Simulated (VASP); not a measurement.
All values below come from LDA (Ceperley-Alder, Perdew-Zunger), VASP's LDA PAW potentials (set 64) (plane waves; VASP 6.6.1).

A VASP calculation is set up with these files.

**KPOINTS**
```
Automatic mesh
0
Gamma
9 9 9
0 0 0
```

**POSCAR**
```
Mg2Ge
1.0
  0.0000000000   2.9999156677   2.9999156677
  2.9999156677   0.0000000000   2.9999156677
  2.9999156677   2.9999156677   0.0000000000
Mg Ge
2 1
Direct
  0.2500000000   0.2500000000   0.2500000000
  0.7500000000   0.7500000000   0.7500000000
  0.0000000000   0.0000000000   0.0000000000
```

### INCAR
```
# general
SYSTEM   =  Mg2Ge
PREC     =  Accurate
ENCUT    =  500   # plane-wave cut-off (eV)
LREAL    =  .FALSE.
LASPH    =  .TRUE.

# electronic loop
EDIFF    =  1E-6
NELM     =  100   # most electronic steps
ALGO     =  Normal   # blocked Davidson
LMAXMIX  =  4   # l cut-off of mixed one-centre charges

# smearing
ISMEAR   =  1
SIGMA    =  0.1

# ions
IBRION   =  2   # conjugate gradients
NSW      =  40   # most ionic steps
ISIF     =  3   # ions, shape and volume
EDIFFG   =  -0.02   # ionic stop
PSTRESS  =  100   # kbar

# output
LWAVE    =  .FALSE.
LCHARG   =  .FALSE.
```

POTCAR, in this order: Mg Ge_d (LDA.64 set). Program: vasp_std.

What VASP printed:

File OUTCAR:
```
 ion  position               nearest neighbor table
   1  0.250  0.250  0.250-   3 2.60   3 2.60   3 2.60   3 2.60   2 3.00   2 3.00   2 3.00   2 3.00
                             2 3.00   2 3.00
   2  0.750  0.750  0.750-   3 2.60   3 2.60   3 2.60   3 2.60   1 3.00   1 3.00   1 3.00   1 3.00
                             1 3.00   1 3.00
   3  0.000  0.000  0.000-   2 2.60   2 2.60   2 2.60   1 2.60   2 2.60   1 2.60   1 2.60   1 2.60
  LATTYP: Found a face centered cubic cell.
 ALAT       =     5.9998313354
 Subroutine PRICEL returns:
 Original cell was already a primitive cell.
 Subroutine GETGRP returns: Found 48 space group operations
The static configuration has the point symmetry O_h .
The dynamic configuration has the point symmetry O_h .
 Subroutine INISYM returns: Found 48 space group operations
 Subroutine IBZKPT returns following result:
 Found     35 irreducible k-points:

 Following reciprocal coordinates:
            Coordinates               Weight
  0.000000  0.000000  0.000000      1.000000
  0.111111  0.000000  0.000000      8.000000
  0.222222  0.000000  0.000000      8.000000
  0.333333  0.000000  0.000000      8.000000
  0.444444  0.000000  0.000000      8.000000
  0.111111  0.111111  0.000000      6.000000
...
```

**OSZICAR**
```
       N       E                     dE             d eps       ncg     rms          rms(c)
DAV:   1     0.817973297328E+02    0.81797E+02   -0.91673E+03   945   0.244E+03
DAV:   2    -0.364551124806E+00   -0.82162E+02   -0.79492E+02   965   0.436E+02
DAV:   3    -0.100111178690E+02   -0.96466E+01   -0.95868E+01  1110   0.979E+01
DAV:   4    -0.102672363696E+02   -0.25612E+00   -0.25603E+00  1065   0.171E+01
DAV:   5    -0.102722356427E+02   -0.49993E-02   -0.49992E-02  1108   0.260E+00    0.376E+00
DAV:   6    -0.979438249902E+01    0.47785E+00   -0.60213E-01  1105   0.452E+00    0.198E+00
DAV:   7    -0.967863732055E+01    0.11575E+00   -0.30928E-01  1140   0.382E+00    0.525E-01
DAV:   8    -0.967558454638E+01    0.30528E-02   -0.15115E-02  1095   0.213E+00    0.125E-01
DAV:   9    -0.967527075996E+01    0.31379E-03   -0.91846E-04  1165   0.618E-01    0.254E-02
DAV:  10    -0.967526292679E+01    0.78332E-05   -0.51349E-05  1015   0.797E-02    0.654E-03
DAV:  11    -0.967526364110E+01   -0.71430E-06   -0.44884E-06  1140   0.311E-02
   1 F= -.63051344E+01 E0= -.63051574E+01  d E =-.630513E+01
```

**OUTCAR**
```
------------------------ aborting loop because EDIFF is reached ----------------------------------------
  FORCE on cell =-STRESS in cart. coord.  units (eV):
  Direction    XX          YY          ZZ          XY          YZ          ZX
  --------------------------------------------------------------------------------------
  Total        3.4238733      3.4238733      3.4238733     -0.0000000      0.0000000     -0.0000000
  in kB      101.5947190    101.5947190    101.5947190     -0.0000000      0.0000000     -0.0000000
  external PRESSURE =       1.5947190 kB  Pullay stress =     100.0000000 kB
  volume of cell :       54.00
      direct lattice vectors                 reciprocal lattice vectors
     0.000000000  2.999915668  2.999915668    -0.166671352  0.166671352  0.166671352
     2.999915668  0.000000000  2.999915668     0.166671352 -0.166671352  0.166671352
     2.999915668  2.999915668  0.000000000     0.166671352  0.166671352 -0.166671352
  FREE ENERGIE OF THE ION-ELECTRON SYSTEM (eV)
  ---------------------------------------------------
  free  energy   TOTEN  =        -9.6752636411 eV

  energy  without entropy=       -9.6753325402  energy(sigma->0) =       -9.67528661
  enthalpy is  TOTEN    =        -6.3051344318 eV   P V=        3.3701292093

 reached required accuracy - stopping structural energy minimisation
```
(Selected blocks of OUTCAR.)

The compound is Mg2Ge in the antifluorite structure. It was relaxed first under an external pressure of 10 GPa.
